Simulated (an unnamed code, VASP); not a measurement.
# Mo2N: VASP beside the unnamed code, part 2 of 2

Wanted: the spread between two codes on one cell, functional and k mesh. The structure shown is the start of the unnamed-code relaxation below; VASP solves that cell, so the two are compared at the walk's first step.

VASP 6.6.1 and the unnamed code.

So far. Step 4 (Comparison): The forces differ by 22 meV/Å r.m.s., which is 11.5 % of the r.m.s. force of 0.190 eV/Å (both taken over all components). Where the cell holds vacuum, a pressure given here is an average over it and none of the material.

## 6. VASP: single point, PBE, start cell, pair 2

Level of this step: PBE, no spin polarisation; plane waves and PAW (N, Mo_sv) (VASP).

The same cell, functional, mesh and smearing now go to VASP, with its own data sets.

INCAR reads:

```
SYSTEM = Mo2N
PREC = Accurate
ENCUT = 520
EDIFF = 1E-06
NELM = 120
ISMEAR = 1
SIGMA = 0.2
LREAL = .FALSE.
ALGO = Normal
GGA = PE
NBANDS = 22
LASPH = .TRUE.
LORBIT = 11
LWAVE = .FALSE.
LCHARG = .FALSE.
ISIF = 2
LDIPOL = .TRUE.
IDIPOL = 3
DIPOL = 0.5 0.5 0.35
LVHAR = .TRUE.
GGA_COMPAT = .FALSE.
NELMDL = -8
KPAR = 2
```

POSCAR reads:

```
Mo2N
1.0
    2.8011454422      0.0000000000      0.0000000000
   -1.4005727211      2.3530872193      0.0000000000
    0.0000000000      0.0000000000     28.6000000000
N Mo
1 2
Direct
    0.0000000000      0.0000000000      0.3496503497
    0.3359409283      0.6718818566      0.3991720980
    0.6640590717      0.3281181434      0.3001286015
```

KPOINTS reads:

```
Automatic mesh
0
Gamma
18 18 1
0 0 0
```

Potentials, in the order of the species: N and Mo_sv (PBE family, release 64).

Started as:

```bash
$ mpirun -np 2 vasp_std
```

Numbers of over 12 decimals in the logs are rounded to 6 here.

Output:

```text
[... set-up lines as in an earlier step ...]
 entering main loop
       N       E                     dE             d eps       ncg     rms          rms(c)
DAV:   1     0.288865420879E+03    0.28887E+03   -0.19033E+04  5460   0.121E+03
DAV:   2    -0.138101359061E+02   -0.30268E+03   -0.29278E+03  5148   0.343E+02
DAV:   3    -0.311157302861E+02   -0.17306E+02   -0.16596E+02  5070   0.733E+01
DAV:   4    -0.316841162720E+02   -0.56839E+00   -0.55319E+00  4984   0.120E+01
[...]
DAV:  24    -0.279996724862E+02   -0.31752E-05   -0.12749E-07  2598   0.117E-03    0.146E-04
DAV:  25    -0.279996735782E+02   -0.10920E-05   -0.47831E-08  2506   0.586E-04    0.131E-04
DAV:  26    -0.279996738519E+02   -0.27369E-06   -0.14425E-08  2128   0.395E-04
   1 F= -.27999674E+02 E0= -.27999058E+02  d E =-.184803E-02
```

From OUTCAR (step 6):

```text
  Total        1.0132788      2.8107403      0.5201387      0.0000000      0.1180162      0.0000000
  in kB        8.6119167     23.8886488      4.4206898      0.0000000      1.0030267      0.0000000
  external PRESSURE =      12.3070851 kB  Pullay stress =       0.0000000 kB

 POSITION                                       TOTAL-FORCE (eV/Angst)
 -----------------------------------------------------------------------------------
      0.00000      0.00000     10.00000         0.000000      0.000000      0.000000
     -0.00000      1.58100     11.41632        -0.000000      0.041842      0.193921
      1.40057      0.77209      8.58368        -0.000000     -0.041842     -0.193921
 -----------------------------------------------------------------------------------
    total drift:                               -0.000001     -0.000001     -0.000011

  FREE ENERGIE OF THE ION-ELECTRON SYSTEM (eV)
  ---------------------------------------------------
  free  energy   TOTEN  =       -27.9996738519 eV

  energy  without entropy=      -27.9978258249  energy(sigma->0) =      -27.99905784

[... 3 further parts left out ...]
[key lines of the parts left out:]
E-fermi :  -1.6241
```

The run ends at a pressure of 1.23 GPa, with forces up to 0.20 eV/Å.

## 7. Comparison

Forces (eV/Å; atoms numbered as in POSCAR):

| atom | unnamed code x, y, z | VASP x, y, z |
| --- | --- | --- |
| N1 | 0.000, 0.000, 0.000 | 0.000, 0.000, 0.000 |
| Mo2 | 0.000, 0.042, 0.148 | 0.000, 0.042, 0.194 |
| Mo3 | 0.000, -0.042, -0.148 | 0.000, -0.042, -0.194 |

The forces differ by 21 meV/Å r.m.s., which is 23.0 % of the r.m.s. force of 0.094 eV/Å (both taken over all components). Where the cell holds vacuum, a pressure given here is an average over it and none of the material.

## 8. The unnamed code: relaxation, PBE

The two programs are compared at the cell with which this relaxation starts, whose forces are those of its first step.

The structure compared here is the start of the unnamed-code relaxation; VASP solves that cell, so the two are compared at the walk's first step.

input.yaml reads:

```yaml
crystal:
  lattice:
    - [2.7451225334, 0.0, 0.0]
    - [-1.3725612667, 2.4258631126, 0.0]
    - [0.0, 0.0, 28.6]
  atoms:
    - { symbol: "N", position: [0.0, 0.0, 0.3496503497] }
    - { symbol: Mo, position: [0.3319237172, 0.6638474344, 0.3987641259] }
    - { symbol: Mo, position: [0.6680762828, 0.3361525656, 0.3005365734] }
  periodic: [true, true, false]
kpoints:
  mp_grid: { grid: [18, 18, 1] }
hamiltonian:
  xc: pbe
  pseudopotentials: { kind: paw, paw: { folder: soft_1 } }
scf:
  occupations: { method: methfessel_paxton, width: 0.2 }
output:
  forces: true
  stress: true
  eigenvalues: true
relax:
  adjacent_minimum: "off"
  f_tol: 0.001
  max_steps: 60
```

Started as:

```bash
$ dft run input.yaml --threads 4 --pin off --max-ram 16384MiB --backend cpu --events-out ev --progress --plain --runs-dir out
```

Output:

```text
[...]
Crystal: 3 atoms, lattice volume = 190.456 Å³
Basis set: ecut = 420 eV, 3735 PW (Γ), exchange–correlation on 40×40×384 points (8 copies of the dense FFT grid, shifted against one another)
Bands: 21, of which v1, the nominal top of the filled ones, is band 17 counted from 1 (16 counted from 0)
Symmetry: 4 space group operations
[...]
--- Relaxed structure (4 steps of the walk, 4 accepted, 0 SCFs on fresh bases) ---
  F+E_penalty+E_count = -10293.88307731 eV   max|allowed force component| = 8.301e-4 eV/Å
  cell:  # Å, volume = 190.4557 Å³
    - [2.7451225334, 0.0, 0.0]
    - [-1.3725612667, 2.4258631126, 0.0]
    - [0.0, 0.0, 28.6]
  atoms:
    - { symbol: N, position: [0, 1.191825613851695e-19, 0.349650] }
    - { symbol: Mo, position: [0.330497, 0.660994, 0.399170] }
    - { symbol: Mo, position: [0.669503, 0.339006, 0.300130] }
[key lines of the parts left out:]
SCF converged after 5 iterations
Free energy (F): -10293.883077 eV
Fermi energy:    -5.088608 eV
P = ½ c Tr σ = 2.0750 N/m
```

Wall time 24 s (4 threads of Arm Neoverse V1, shared host); peak memory 0.58 GiB.

## 9. VASP: single point, PBE, start cell, pair 3

The same cell, functional, mesh and smearing now go to VASP, with its own data sets.

INCAR is that of step 6.

POSCAR reads:

```
Mo2N
1.0
    2.7451225334      0.0000000000      0.0000000000
   -1.3725612667      2.4258631126      0.0000000000
    0.0000000000      0.0000000000     28.6000000000
N Mo
1 2
Direct
    0.0000000000      0.0000000000      0.3496503497
    0.3319237281      0.6638474562      0.3987641260
    0.6680762719      0.3361525438      0.3005365734
```

KPOINTS is that of step 6.

Started as:

```bash
$ mpirun -np 2 vasp_std
```

Output:

```text
[... set-up lines as in an earlier step ...]
 entering main loop
       N       E                     dE             d eps       ncg     rms          rms(c)
DAV:   1     0.292072591506E+03    0.29207E+03   -0.18941E+04  5372   0.121E+03
DAV:   2    -0.126669727674E+02   -0.30474E+03   -0.29428E+03  5120   0.342E+02
DAV:   3    -0.310915002320E+02   -0.18425E+02   -0.17635E+02  5090   0.749E+01
DAV:   4    -0.317287139384E+02   -0.63721E+00   -0.61978E+00  5030   0.125E+01
[...]
DAV:  24    -0.280196664199E+02   -0.35670E-05   -0.14531E-07  2630   0.785E-04    0.153E-04
DAV:  25    -0.280196675322E+02   -0.11123E-05   -0.46063E-08  2518   0.570E-04    0.126E-04
DAV:  26    -0.280196677663E+02   -0.23407E-06   -0.11941E-08  2080   0.350E-04
   1 F= -.28019668E+02 E0= -.28019375E+02  d E =-.878215E-03
```

From OUTCAR (step 9):

```text
  Total        1.9041645      0.8539599      0.5262042      0.0000000     -0.1143434      0.0000000
  in kB       16.0184683      7.1837962      4.4266055      0.0000000     -0.9618951      0.0000000
  external PRESSURE =       9.2096233 kB  Pullay stress =       0.0000000 kB

 POSITION                                       TOTAL-FORCE (eV/Angst)
 -----------------------------------------------------------------------------------
      0.00000      0.00000     10.00000         0.000000      0.000000      0.000000
      0.00000      1.61040     11.40465        -0.000000     -0.040704      0.197425
      1.37256      0.81546      8.59535         0.000000      0.040704     -0.197425
 -----------------------------------------------------------------------------------
    total drift:                                0.000001      0.000003     -0.000032

  FREE ENERGIE OF THE ION-ELECTRON SYSTEM (eV)
  ---------------------------------------------------
  free  energy   TOTEN  =       -28.0196677663 eV

  energy  without entropy=      -28.0187895509  energy(sigma->0) =      -28.01937503

[... 1 part as in an earlier step ...]

[... 2 further parts left out ...]
[key lines of the parts left out:]
E-fermi :  -1.6381
```

The run ends at a pressure of 0.92 GPa, with forces up to 0.20 eV/Å.

## 10. Comparison

Forces (eV/Å; atoms numbered as in POSCAR):

| atom | unnamed code x, y, z | VASP x, y, z |
| --- | --- | --- |
| N1 | 0.000, 0.000, 0.000 | 0.000, 0.000, 0.000 |
| Mo2 | 0.000, -0.040, 0.153 | 0.000, -0.041, 0.197 |
| Mo3 | 0.000, 0.040, -0.153 | 0.000, 0.041, -0.197 |

The forces differ by 21 meV/Å r.m.s., which is 22.1 % of the r.m.s. force of 0.095 eV/Å (both taken over all components). Where the cell holds vacuum, a pressure given here is an average over it and none of the material.

## 11. Results

* r.m.s. force difference (single point, PBE, start cell, pair 1): 22 meV/Å
* r.m.s. force difference (single point, PBE, start cell, pair 2): 21 meV/Å
* r.m.s. force difference (single point, PBE, start cell, pair 3): 21 meV/Å

The r.m.s. force difference is 22 meV/Å (single point, PBE, start cell, pair 1), beyond the 12 meV/Å picked in this series as the mark of a large difference. What causes the difference of the single point, PBE, start cell, pair 1 pair stays open here. What causes the difference of the single point, PBE, start cell, pair 2 pair stays open here. What causes the difference of the single point, PBE, start cell, pair 3 pair stays open here. 13 further pairs of this series are not shown here. Such differences can come from data sets, numerical settings and the points named under the comparisons, not from the functional's error against experiment.

[Lines on the potential files, build, host, timing and source positions are cut from VASP's logs without a mark.]

[Logs are printed without paths, hosts, clocks, repeated set-up lines and the standing remarks that a program may print on its own settings, such as how far it seeks lower states.]

[Hosts, paths, dates, database ids (printed as entryN), source tags and the programs' standing remarks are cut or masked in the printed files.]

[VASP runs that did not converge can be left out without a line of their own.]
